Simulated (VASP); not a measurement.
Set up this calculation in VASP 6.6.1, as the native input.

| Quantity | Value |
| --- | --- |
| Task | relaxation of cell and atoms |
| Functional | PBEsol |
| Potentials or basis | VASP PAW PBE potentials, release 64 (Mo_sv, N) |
| Cutoff | 520 eV |
| k mesh | 12 × 12 × 12 |
| Occupations | gaussian, width 0.02 eV |
| Spin | no spin polarisation |
| Further INCAR settings | ALGO = Normal; EDIFF = 1e-07; IBRION = 2; EDIFFG = -0.002; NSW = 80; ISIF = 3 |

The structure of MoN2 lies in POSCAR:

```
MoN2                                    
1.0
    1.5336539167      0.8854554981      3.8273929673
   -1.5336539167      0.8854554981      3.8273929673
    0.0000000000     -1.7709110039      3.8273929668
  Mo              N             
     1     2
Direct
     0.0075966667408028    0.0075966667408028    0.0075966667406620
     0.2374901610903231    0.2374901610903231    0.2374901610903424
     0.4149131721688779    0.4149131721688779    0.4149131721689994
```

The cell was built by a generator and isn't the measured one.

The input as run:

INCAR

```
ALGO     = Normal         # electronic algorithm
EDIFF    = 1E-7           # SCF threshold, eV
EDIFFG   = -0.002         # ionic threshold
ENCUT    = 520            # plane-wave cutoff, eV
GGA      = PS             # functional
IBRION   = 2              # ionic algorithm
ISIF     = 3              # what is computed and relaxed
ISMEAR   = 0              # smearing method
KPAR     = 4            
LASPH    = T              # aspherical terms in the spheres
LCHARG   = F              # write CHGCAR
LREAL    = F              # projectors in reciprocal space
LWAVE    = F              # write WAVECAR
NELM     = 60             # most SCF steps
NSW      = 80             # ionic steps
PREC     = Accurate       # precision mode
SIGMA    = 0.02           # smearing width, eV
```

KPOINTS

```
k-points
0
Gamma
  12 12 12
```

Potentials or basis: VASP PAW PBE potentials, release 64 (Mo_sv, N).

Command:

```bash
$ cat potpaw_PBE.64/Mo_sv/POTCAR potpaw_PBE.64/N/POTCAR > POTCAR
$ mpirun -np 4 vasp_std > vasp.out
```

It gave:

The relaxed volume is 10.41 Å³/atom and the relaxed cell is a = 4.213 Å, b = 4.213 Å, c = 4.213 Å, α = 42.75°, β = 42.75°, γ = 42.75°. The space group after relaxing (to 0.05 Å) is R3m (No. 160), the energy gained by relaxing is 0.1 meV/atom and the ionic steps are 13. The pressure after relaxing is 0.0 GPa and the band gap on the k mesh is none (metal or under the smearing width).

Caveat: the PAW data sets were made with another functional, which shifts forces and pressure a little.

Wall time 3 min on 4 MPI ranks on AMD EPYC 7R13 Processor (Zen 3), on a shared host, peak memory 0.23 GiB a rank.
